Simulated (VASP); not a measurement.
VASP runs on Rb₂MnF₅ (space group P4/mmm) share one base input (PBEsol GGA, plane waves, VASP's PBE PAW potentials (set 64)) and change the settings named in each case.

POSCAR:
```
Rb2MnF5
5.985460
  1.0000000000   0.0000000000   0.0000000000
  0.0000000000   1.0000000000   0.0000000000
  0.0000000000   0.0000000000   0.6956390987
Rb Mn F
2 1 5
Cart
  0.0000000000   0.5000000000   0.3478195494
  0.5000000000   0.0000000000   0.3478195494
  0.0000000000   0.0000000000   0.0000000000
  0.0000000000   0.0000000000   0.3478195494
  0.7794800000   0.7794800000   0.0000000000
  0.2205200000   0.2205200000   0.0000000000
  0.2205200000   0.7794800000   0.0000000000
  0.7794800000   0.2205200000   0.0000000000
```

**INCAR**
```
ALGO  =  Normal
EDIFF  =  1E-6
ENCUT  =  400
GGA  =  PS
ISIF  =  2
ISMEAR  =  -1
ISPIN  =  2
LASPH  =  T
LCHARG  =  F
LMAXMIX  =  4
LORBIT  =  11
LREAL  =  F
LWAVE  =  F
NELM  =  100
PREC  =  Accurate
SIGMA  =  0.05
SYSTEM  =  Rb2MnF5
```

### KPOINTS
```
K-points
0
Gamma
 3 3 4
```

POTCAR, in this order: Rb_sv Mn_pv F (PBE.64 set). Program: vasp_std. The INCAR's line for the spin-polarised start is left out here.

```json
[
 {"change": "base run", "E(σ→0) (eV/atom)": "-5.3685", "pressure (GPa)": "-6.30", "largest force (eV/Å)": "0.037", "−TS (eV)": "-0.0148"},
 {"change": "GGA removed, POTCAR Rb_sv Mn_pv F (LDA.64 set)", "E(σ→0) (eV/atom)": "-5.6237", "pressure (GPa)": "-9.33", "largest force (eV/Å)": "0.349", "−TS (eV)": "-0.0206"},
 {"change": "GGA_COMPAT = .FALSE., ISPIN removed, ISYM = 0, LNONCOLLINEAR = .TRUE., LSORBIT = .TRUE., another spin-polarised start, program vasp_ncl", "E(σ→0) (eV/atom)": "-5.3769", "pressure (GPa)": "?", "largest force (eV/Å)": "0.037", "−TS (eV)": "-0.0148"},
 {"change": "KPOINTS 1×1×2 Γ-centred mesh", "E(σ→0) (eV/atom)": "-5.3118", "pressure (GPa)": "-4.84", "largest force (eV/Å)": "0.082", "−TS (eV)": "-0.0103"},
 {"change": "LDAU = .TRUE., LDAUJ = 0 0 0, LDAUL = -1 2 -1, LDAUTYPE = 2, LDAUU = 0 1.0 0", "E(σ→0) (eV/atom)": "-5.3128", "pressure (GPa)": "?", "largest force (eV/Å)": "?", "−TS (eV)": "?"}
]
```

Task: Fill in the missing entries.

Result: 
- LDAU = .TRUE., LDAUJ = 0 0 0, LDAUL = -1 2 -1, LDAUTYPE = 2, LDAUU = 0 1.0 0, pressure (GPa): -6.11
- LDAU = .TRUE., LDAUJ = 0 0 0, LDAUL = -1 2 -1, LDAUTYPE = 2, LDAUU = 0 1.0 0, largest force (eV/Å): 0.029
- LDAU = .TRUE., LDAUJ = 0 0 0, LDAUL = -1 2 -1, LDAUTYPE = 2, LDAUU = 0 1.0 0, −TS (eV): -0.0012
- GGA_COMPAT = .FALSE., ISPIN removed, ISYM = 0, LNONCOLLINEAR = .TRUE., LSORBIT = .TRUE., another spin-polarised start, program vasp_ncl, pressure (GPa): -6.31

Energies of different potentials or functionals have different zeros.  Every run starts from 4 μB on Mn (along c with spin–orbit coupling). With one Mn per cell, all Mn moments are aligned ferromagnetically; antiferromagnetic order along the Mn–F chains, which would need a larger cell, was not tried. At 400 eV the pressure can carry a Pulay error.

Left out are runs that ran out of time, are held back, or changed the cell or the kind of run, fixed moments of cells without a moment, rows past the twelfth, gaps on odd meshes, pressures of charged cells and columns that move by less than the noise.

The structure comes from a computed database's Rb2MnF5 entry (P4/mmm); how it stands against other phases isn't given here. The cell was not relaxed at this level.
